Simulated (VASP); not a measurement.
Input:

```yaml
crystal:
  lattice:
    - [0.00000, 2.24456, 2.20055]
    - [2.20055, 0.00000, 2.20055]
    - [2.20055, 2.24456, 0.00000]
  atoms:
    - { symbol: Al, position: [0.00000, 0.00000, 0.00000] }
    - { symbol: N, position: [0.25000, 0.25000, 0.25000] }
```

Level of theory: PBE GGA, VASP's PBE PAW potentials (set 64) (plane waves; VASP 6.6.1). Run with 600 eV cut-off, 10×10×10 Γ-centred mesh, Gaussian smearing of 0.050 eV, potentials Al N.

Give the stress tensor in GPa (positive for a compressed cell).

```
-2.89   0.00   0.00
 0.00  -5.73   0.00
 0.00   0.00  -2.89
```
The pressure is its mean diagonal, -3.84 GPa.

The compound is AlN in the zinc blende structure, a metastable form; wurtzite is the usual one. This cell was strained or had an atom moved on purpose.
